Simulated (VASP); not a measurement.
# Al2W (P6/mmm) in VASP: a series of runs

The runs below take Al2W through single point, relaxation of cell and atoms, with PBE.

Everything below comes from runs of VASP 6.6.1. Logs are shortened: lines on timing, memory, paths and dates and some standing lists are left out, and cuts for length are marked.

### 1 The cell of the first run

Symmetry: P6/mmm, No. 191, hexagonal system. Conventional cell: a = 4.427 Å, b = 4.427 Å, c = 2.698 Å, α = 90.00°, β = 90.00°, γ = 120.00°. W (site symmetry 6/mmm) has 2 W at 2.70 Å and 12 Al at 2.89 Å within 3.6 Å. Within 3.4 Å of Al (site symmetry -6m2) lie 5 Al at 2.56 to 2.70 Å and 6 W at 2.89 Å.

### 2 Single point, PBE

INCAR

```
SYSTEM = Al2W
ALGO = Normal
EDIFF = 1E-6
ENCUT = 500
GGA = PE
GGA_COMPAT = .False.
ISIF = 2
ISMEAR = -1
LASPH = .True.
LCHARG = .False.
LREAL = .False.
LWAVE = .False.
NBANDS = 17
NELM = 120
PREC = Accurate
SIGMA = 0.05
```

KPOINTS

```
k-points
0
Gamma
  6 6 5
  0 0 0
```

POSCAR

```
Al2W
1.0
    4.4271951836      0.0000000000      0.0000000000
   -2.2135975918      3.8340634965      0.0000000000
    0.0000000000      0.0000000000      2.6981632034
W Al
1 2
Direct
    0.0000000000      0.0000000000      0.0000000000
    0.3333333333      0.6666666667      0.5000000000
    0.6666666667      0.3333333333      0.5000000000
```

Potentials or basis: VASP PAW PBE potentials, release 64 (W_sv, Al).

Command:

```console
> cat potpaw_PBE.64/W_sv/POTCAR potpaw_PBE.64/Al/POTCAR > POTCAR
> mpirun -np 1 vasp_std > vasp.out
```

OUTCAR:

```text
SYSTEM = Al2W
   EDIFF = 1E-6
   ENCUT = 500
   GGA = PE
   ISIF = 2
   ISMEAR = -1
   LASPH = .True.
   LREAL = .False.
   NELM = 120
   PREC = Accurate

 ion  position               nearest neighbor table
   1  0.000  0.000  0.000-   2 2.89   3 2.89   2 2.89   3 2.89   2 2.89   2 2.89   3 2.89   3 2.89
                             3 2.89   3 2.89   2 2.89   2 2.89
   2  0.333  0.667  0.500-   3 2.56   3 2.56   3 2.56   1 2.89   1 2.89   1 2.89   1 2.89   1 2.89
                             1 2.89
   3  0.667  0.333  0.500-   2 2.56   2 2.56   2 2.56   1 2.89   1 2.89   1 2.89   1 2.89   1 2.89
                             1 2.89

  LATTYP: Found a hexagonal cell.
 ALAT       =     4.4271951836
 C/A-ratio  =     0.6094520552

  Lattice vectors:

 A1 = (   4.4271951836,   0.0000000000,   0.0000000000)
 A2 = (  -2.2135975918,   3.8340634965,   0.0000000000)
 A3 = (   0.0000000000,   0.0000000000,   2.6981632034)

Analysis of symmetry for initial positions (statically):
=====================================================================
 Subroutine PRICEL returns:
 Original cell was already a primitive cell.

 Routine SETGRP: Setting up the symmetry group for a
 hexagonal supercell.

 Subroutine GETGRP returns: Found 24 space group operations
 (whereof 24 operations were pure point group operations)
 out of a pool of 24 trial point group operations.

The static configuration has the point symmetry D_6h.

Analysis of symmetry for dynamics (positions and initial velocities):
=====================================================================
 Subroutine PRICEL returns:
 Original cell was already a primitive cell.

 Routine SETGRP: Setting up the symmetry group for a
 hexagonal supercell.

 Subroutine GETGRP returns: Found 24 space group operations
 (whereof 24 operations were pure point group operations)
 out of a pool of 24 trial point group operations.

The dynamic configuration has the point symmetry D_6h.

 Subroutine INISYM returns: Found 24 space group operations
 (whereof 24 operations are pure point group operations),
 and found     1 'primitive' translations

----------------------------------------------------------------------------------------

                                     Primitive cell

  volume of cell :      45.7990

  direct lattice vectors                    reciprocal lattice vectors
     4.427195184  0.000000000  0.000000000     0.225876646  0.130409942  0.000000000
    -2.213597592  3.834063496  0.000000000     0.000000000  0.260819885  0.000000000
     0.000000000  0.000000000  2.698163203     0.000000000  0.000000000  0.370622503

  length of vectors
     4.427195184  4.427195184  2.698163203     0.260819885  0.260819885  0.370622503

  position of ions in fractional coordinates (direct lattice)
     0.000000000  0.000000000  0.000000000
     0.333333333  0.666666667  0.500000000
     0.666666667  0.333333333  0.500000000

  ion indices of the primitive-cell ions
   primitive index   ion index
                 1           1
                 2           2
                 3           3

----------------------------------------------------------------------------------------

 KPOINTS: k-points

Automatic generation of k-mesh.
 Grid dimensions read from file:
 generate k-points for:    6    6    5

 Generating k-lattice:

  Cartesian coordinates                     Fractional coordinates (reciprocal lattice)
     0.037646108  0.021734990  0.000000000     0.166666667  0.000000000  0.000000000
     0.000000000  0.043469981  0.000000000     0.000000000  0.166666667  0.000000000
     0.000000000  0.000000000  0.074124501     0.000000000  0.000000000  0.200000000

  Length of vectors
     0.043469981  0.043469981  0.074124501

  Shift w.r.t. Gamma in fractional coordinates (k-lattice)
     0.000000000  0.000000000  0.000000000

 Subroutine IBZKPT returns following result:
 ===========================================

 Found     21 irreducible k-points:

 Following reciprocal coordinates:
            Coordinates               Weight
  0.000000  0.000000  0.000000      1.000000
  0.166667  0.000000  0.000000      6.000000
  0.333333 -0.000000  0.000000      6.000000
  0.500000  0.000000  0.000000      3.000000
  0.166667  0.166667  0.000000      6.000000
  0.333333  0.166667  0.000000     12.000000
[... 13 lines left out ...]
  0.333333  0.166667  0.400000     24.000000
  0.333333  0.333333  0.400000      4.000000
   k-points           NKPTS =     21   k-points in BZ     NKDIM =     21   number of bands    NBANDS=     17
   number of dos      NEDOS =    301   number of ions     NIONS =      3
   total plane-waves  NPLWV =  20480
   dimension x,y,z NGX =    32 NGY =   32 NGZ =   20
   dimension x,y,z NGXF=    64 NGYF=   64 NGZF=   40
   ions per type =               1   2
   NGX,Y,Z   is equivalent  to a cutoff of  12.02, 12.02, 12.32 a.u.
   NGXF,Y,Z  is equivalent  to a cutoff of  24.03, 24.03, 24.65 a.u.
 SYSTEM =  Al2W
   PREC   = accura    normal or accurate (medium, high low for compatibility)
   ISTART =      0    job   : 0-new  1-cont  2-samecut
   ICHARG =      2    charge: 1-file 2-atom 10-const
   ISPIN  =      1    spin polarized calculation?
   LNONCOLLINEAR =      F non collinear calculations
   LSORBIT =      F    spin-orbit coupling
   LASPH  =      T    aspherical Exc in radial PAW
   ENCUT  =  500.0 eV  36.75 Ry    6.06 a.u.   8.07  8.07  4.92*2*pi/ulx,y,z
   NELM   =    120;   NELMIN=  2; NELMDL= -5     # of ELM steps
   EDIFF  = 0.1E-05   stopping-criterion for ELM
   LREAL  =      F    real-space projection
   EDIFFG = 0.1E-04   stopping-criterion for IOM
   NSW    =      0    number of steps for IOM
   IBRION =     -1    ionic relax: 0-MD 1-quasi-New 2-CG
   NFREE  =      0    steps in history (QN), initial steepest desc. (CG)
   ISIF   =      2    stress and relaxation
   ISYM   =      2    0-nonsym 1-usesym 2-fastsym
   POTIM  = 0.5000    time-step for ionic-motion
   TEBEG  =    0.0;   TEEND  =   0.0 temperature during run
   PSTRESS=    0.0 pullay stress
   NELECT =      20.0000    total number of electrons
   NUPDOWN=      -1.0000    fix difference up-down
   EMIN   =  10.00;   EMAX   =-10.00  energy-range for DOS
   EFERMI =   0.00;   METHOD = LEGACY
   ISMEAR =    -1;   SIGMA  =   0.05  broadening in eV -4-tet -1-fermi 0-gaus
   EFERMI_NEDOS =   21; number of points for ismear=-14 and -15
   IALGO  =     38    algorithm
   IMIX   =      4    mixing-type and parameters
     AMIX     =   0.40;   BMIX     =  1.00
     AMIX_MAG =   1.60;   BMIX_MAG =  1.00
  volume/ion in A,a.u.               =      15.27       103.02
  Fermi-wavevector in a.u.,A,eV,Ry     =   1.242032  2.347100 20.988937  1.542643
  Thomas-Fermi vector in A             =   2.376404
   LORBIT       =      0    0 simple, 1 ext, 2 COOP (PROOUT), +10 PAW based schemes
   GGA     = PE    functional components
   LHFCALC =     F    Hartree Fock is set to
   AEXX    =    0.0000 exact exchange contribution
   IVDW    =     0    specifies the selected vdW correction
   LEPSILON=     F    determine dielectric tensor
   LRPA    =     F    only Hartree local field effects (RPA)
 non-spin polarized calculation
  energy-cutoff  :      500.00
  volume of cell :       45.80
 maximum number of plane-waves:      1179
   NGX = 17   NGY = 17   NGZ =  9

 number of electron      19.9999998 magnetization

 Free energy of the ion-electron system (eV)
  ---------------------------------------------------
  ext. energy  EPLUGINS =         0.00000000
  ---------------------------------------------------
  free energy    TOTEN  =       -20.46998391 eV

  energy without entropy =      -20.46038134  energy(sigma->0) =      -20.46518262

 E-fermi :   9.6387     XC(G=0): -11.6303

 val. band max:        9.5597275003   @ k =   0.3333   0.3333   0.4000
 cond. band min:       9.6738169050   @ k =   0.1667   0.0000   0.0000
 fundamental gap:      0.1140894047
 Fermi energy:         9.6387157880

 k-point     1 :       0.0000    0.0000    0.0000
  band No.  band energies     occupation
      1     -64.1290      2.00000
      2     -28.3884      2.00000
      3     -28.3884      2.00000
      4     -27.7917      2.00000
      5      -1.3994      2.00000
      6       5.3705      2.00000
[... 9 lines left out ...]
     16      15.9830      0.00000
     17      18.0727      0.00000

 k-point     2 :       0.1667    0.0000    0.0000
  band No.  band energies     occupation
      1     -64.1290      2.00000
      2     -28.3906      2.00000
      3     -28.3889      2.00000
      4     -27.7916      2.00000
      5      -1.0756      2.00000
      6       4.4344      2.00000
[... 9 lines left out ...]
     16      17.0117      0.00000
     17      18.5222      0.00000

 k-point     3 :       0.3333   -0.0000    0.0000
  band No.  band energies     occupation
      1     -64.1289      2.00000
      2     -28.3950      2.00000
      3     -28.3900      2.00000
      4     -27.7915      2.00000
      5      -0.1439      2.00000
      6       2.8812      2.00000
[... 9 lines left out ...]
     16      17.6160      0.00000
     17      19.6420      0.00000

 k-point     4 :       0.5000    0.0000    0.0000
  band No.  band energies     occupation
      1     -64.1289      2.00000
      2     -28.3972      2.00000
      3     -28.3905      2.00000
      4     -27.7914      2.00000
      5       1.2606      2.00000
      6       1.2623      2.00000
[... 9 lines left out ...]
     16      17.0035      0.00000
     17      19.9686      0.00000
[... 283 lines left out ...]
      1     -64.0649      2.00000
      2     -28.7024      2.00000
      3     -28.2863      2.00000
      4     -28.2840      2.00000
      5       2.6278      2.00000
      6       5.4748      2.00000
[... 9 lines left out ...]
     16      14.7548      0.00000
     17      17.2794      0.00000

 k-point    20 :       0.3333    0.1667    0.4000
  band No.  band energies     occupation
      1     -64.0649      2.00000
      2     -28.7019      2.00000
      3     -28.2883      2.00000
      4     -28.2852      2.00000
      5       3.2263      2.00000
      6       4.5753      2.00000
[... 9 lines left out ...]
     16      15.8937      0.00000
     17      17.4450      0.00000

 k-point    21 :       0.3333    0.3333    0.4000
  band No.  band energies     occupation
      1     -64.0649      2.00000
      2     -28.7017      2.00000
      3     -28.2872      2.00000
      4     -28.2872      2.00000
      5       3.8445      2.00000
      6       3.8445      2.00000
[... 9 lines left out ...]
     16      16.6954      0.00000
     17      18.1039      0.00000

------------------------ aborting loop because EDIFF is reached ----------------------------------------

  FORCE on cell =-STRESS in cart. coord.  units (eV):
  Direction    XX          YY          ZZ          XY          YZ          ZX
  --------------------------------------------------------------------------------------
  -------------------------------------------------------------------------------------
  Total        0.0072923      0.0072923      0.0392746     -0.0000000     -0.0000000      0.0000000
  in kB        0.2551033      0.2551033      1.3739336     -0.0000000     -0.0000000      0.0000000
  external PRESSURE =       0.6280467 kB  Pullay stress =       0.0000000 kB

 VOLUME and BASIS-vectors are now :
 -----------------------------------------------------------------------------
  energy-cutoff  :      500.00
  volume of cell :       45.80
      direct lattice vectors                 reciprocal lattice vectors
     4.427195184  0.000000000  0.000000000     0.225876646  0.130409942  0.000000000
    -2.213597592  3.834063496  0.000000000     0.000000000  0.260819885  0.000000000
     0.000000000  0.000000000  2.698163203     0.000000000  0.000000000  0.370622503

 POSITION                                       TOTAL-FORCE (eV/Angst)
 -----------------------------------------------------------------------------------
      0.00000      0.00000      0.00000         0.000000      0.000000     -0.000000
     -0.00000      2.55604      1.34908        -0.000000      0.000000      0.000000
      2.21360      1.27802      1.34908        -0.000000     -0.000000     -0.000000
 -----------------------------------------------------------------------------------
    total drift:                                0.000000     -0.000000      0.000000

  FREE ENERGIE OF THE ION-ELECTRON SYSTEM (eV)
  ---------------------------------------------------
  free  energy   TOTEN  =       -20.4699839060 eV

  energy  without entropy=      -20.4603813392  energy(sigma->0) =      -20.46518262
```

Run time: 34 s. Hardware: 1 thread of Intel Xeon 8259CL, shared host; peak memory 0.16 GiB.

What came out:

| Quantity | Value |
| --- | --- |
| Free energy | -20.4700 eV |
| Pressure | 0.1 GPa |
| Band gap on the k mesh | zero (bands 10 and 11 overlap by 0.75 eV) |

Caveat: the k points lie up to 0.47 Å⁻¹ apart, too coarse for converged energies and pressures of a metal; spin-orbit coupling is left out, which moves the levels of the heavy elements.

### 3 Relaxation of cell and atoms, PBE

This run uses another cell than the first one, of 12.26 Å³/atom.

INCAR

```
PREC = Accurate
ENCUT = 500
EDIFF = 1E-7
ISMEAR = -1
SIGMA = 0.05
LREAL = False
LASPH = True
NELM = 120
ALGO = Normal
ISIF = 3
LWAVE = False
LCHARG = False
GGA = PE
IBRION = 2
NSW = 80
EDIFFG = -0.03
GGA_COMPAT = False
NELMIN = 4
```

KPOINTS

```
Automatic mesh
0
Gamma
  6 6 5
```

POSCAR

```
Al2W
1.0
    3.3800000000      0.0000000000      0.0000000000
   -1.6900000000      2.9271658648      0.0000000000
    0.0000000000      0.0000000000      3.7180000000
W Al
1 2
Direct
    0.0000000000      0.0000000000      0.0000000000
    0.3333333333      0.6666666667      0.5000000000
    0.6666666667      0.3333333333      0.5000000000
```

Potentials or basis: VASP PAW PBE potentials, release 64 (W_sv, Al).

Command:

```console
> cat potpaw_PBE.64/W_sv/POTCAR potpaw_PBE.64/Al/POTCAR > POTCAR
> mpirun -np 1 vasp_std > vasp.out
```

OUTCAR:

```text
PREC = Accurate
   ENCUT = 500
   EDIFF = 1E-7
   ISMEAR = -1
   LREAL = False
   LASPH = True
   NELM = 120
   ISIF = 3
   GGA = PE
   IBRION = 2
   NSW = 80
   EDIFFG = -0.03
   NELMIN = 4

 ion  position               nearest neighbor table
   1  0.000  0.000  0.000-   2 2.70   3 2.70   2 2.70   3 2.70   3 2.70   3 2.70   2 2.70   2 2.70
                             3 2.70   3 2.70   2 2.70   2 2.70
   2  0.333  0.667  0.500-   3 1.95   3 1.95   3 1.95   1 2.70   1 2.70   1 2.70   1 2.70   1 2.70
                             1 2.70
   3  0.667  0.333  0.500-   2 1.95   2 1.95   2 1.95   1 2.70   1 2.70   1 2.70   1 2.70   1 2.70
                             1 2.70

  LATTYP: Found a hexagonal cell.
 ALAT       =     3.3800000000
 C/A-ratio  =     1.1000000000

  Lattice vectors:

 A1 = (   3.3800000000,   0.0000000000,   0.0000000000)
 A2 = (  -1.6900000000,   2.9271658648,   0.0000000000)
 A3 = (   0.0000000000,   0.0000000000,   3.7180000000)

Analysis of symmetry for initial positions (statically):
=====================================================================
 Subroutine PRICEL returns:
 Original cell was already a primitive cell.

 Routine SETGRP: Setting up the symmetry group for a
 hexagonal supercell.
[... 165 lines left out ...]

  energy without entropy =      -13.10913435  energy(sigma->0) =      -13.12203224

------------------------ aborting loop because EDIFF is reached ----------------------------------------

  FORCE on cell =-STRESS in cart. coord.  units (eV):
  Direction    XX          YY          ZZ          XY          YZ          ZX
  --------------------------------------------------------------------------------------
  -------------------------------------------------------------------------------------
  Total       27.6033359     27.6033359      1.9791615      0.0000000      0.0000000      0.0000000
  in kB     1202.2609349   1202.2609349     86.2022103      0.0000000      0.0000000      0.0000000
  external PRESSURE =     830.2413600 kB  Pullay stress =       0.0000000 kB
[... 811 lines left out ...]
      1     -63.5641      2.00000
      2     -28.2451      2.00000
      3     -27.8083      2.00000
      4     -27.8083      2.00000
      5       4.0992      2.00000
      6       4.0992      2.00000
      7       6.9972      2.00000
      8       7.1032      2.00000
      9       7.1032      2.00000
     10       9.9268      1.89241
     11      11.3288      0.00000
     12      11.3288      0.00000
     13      12.8562      0.00000
     14      12.8562      0.00000

[... ionic steps 4 to 14 ...]

--------------------------------------- Ionic step       15  -------------------------------------------

 number of electron      20.0000007 magnetization

------------------------ aborting loop because EDIFF is reached ----------------------------------------
[... 69 lines left out ...]
--------------------------------------- Ionic step       17  -------------------------------------------

 number of electron      20.0000007 magnetization

 Free energy of the ion-electron system (eV)
  ---------------------------------------------------
  ext. energy  EPLUGINS =         0.00000000
  ---------------------------------------------------
  free energy    TOTEN  =       -20.45088720 eV

  energy without entropy =      -20.44157652  energy(sigma->0) =      -20.44623186

 E-fermi :   9.6418     XC(G=0): -11.6309

 val. band max:        9.5560424993   @ k =   0.3333   0.3333   0.4000
 cond. band min:       9.6834687656   @ k =   0.1667   0.0000   0.0000
 fundamental gap:      0.1274262664
 Fermi energy:         9.6417703688
[... 385 lines left out ...]
  FREE ENERGIE OF THE ION-ELECTRON SYSTEM (eV)
  ---------------------------------------------------
  free  energy   TOTEN  =       -20.4508871962 eV

  energy  without entropy=      -20.4415765181  energy(sigma->0) =      -20.44623186

 reached required accuracy - stopping structural energy minimisation
```

OSZICAR:

```text
N       E                     dE             d eps       ncg     rms          rms(c)
DAV:   1     0.116415942468E+03    0.11642E+03   -0.99336E+03   588   0.141E+03
DAV:   2    -0.124142311057E+02   -0.12883E+03   -0.12693E+03   684   0.340E+02
DAV:   3    -0.154212811672E+02   -0.30071E+01   -0.29386E+01   780   0.485E+01
[... 206 lines left out ...]
DAV:   4    -0.204508817878E+02    0.40188E-03   -0.10969E-03   696   0.298E-01    0.105E-01
DAV:   5    -0.204508876223E+02   -0.58345E-05   -0.55147E-05   636   0.678E-02    0.896E-03
DAV:   6    -0.204508874926E+02    0.12974E-06   -0.62043E-06   738   0.180E-02    0.169E-03
DAV:   7    -0.204508872193E+02    0.27323E-06   -0.37136E-07   630   0.418E-03    0.698E-04
DAV:   8    -0.204508871962E+02    0.23179E-07   -0.14632E-08   324   0.963E-04
  17 F= -.20450887E+02 E0= -.20446232E+02  d E =-.475716E-02
```

Wall time 8.3 min (1 thread of Intel Xeon 8259CL, shared host); peak memory 0.17 GiB.

What came out:

```
Free energy                           : -20.4509 eV
Relaxed volume                        : 15.26 Å³/atom
Relaxed cell                          : a = 4.425 Å, b = 4.425 Å, c = 2.700 Å, α = 90.00°, β = 90.00°, γ = 120.00°
Space group after relaxing (to 0.1 Å) : P6/mmm (No. 191)
Pressure after relaxing               : -0.1 GPa
Band gap on the k mesh                : zero (bands 10 and 11 overlap by 0.74 eV)
```

Final structure:
```
W Al
1.0
     4.42546    0.00000    0.00000
    -2.21273    3.83256    0.00000
     0.00000    0.00000    2.69991
W Al
1 2
Cartesian
  0.0000 0.0000 0.0000
  0.0000 2.5550 1.3500
  2.2127 1.2775 1.3500
```

Caveat: the volume moved by over 15 % at a fixed basis, so the end points are rough; spin-orbit coupling is left out, which moves the levels of the heavy elements.
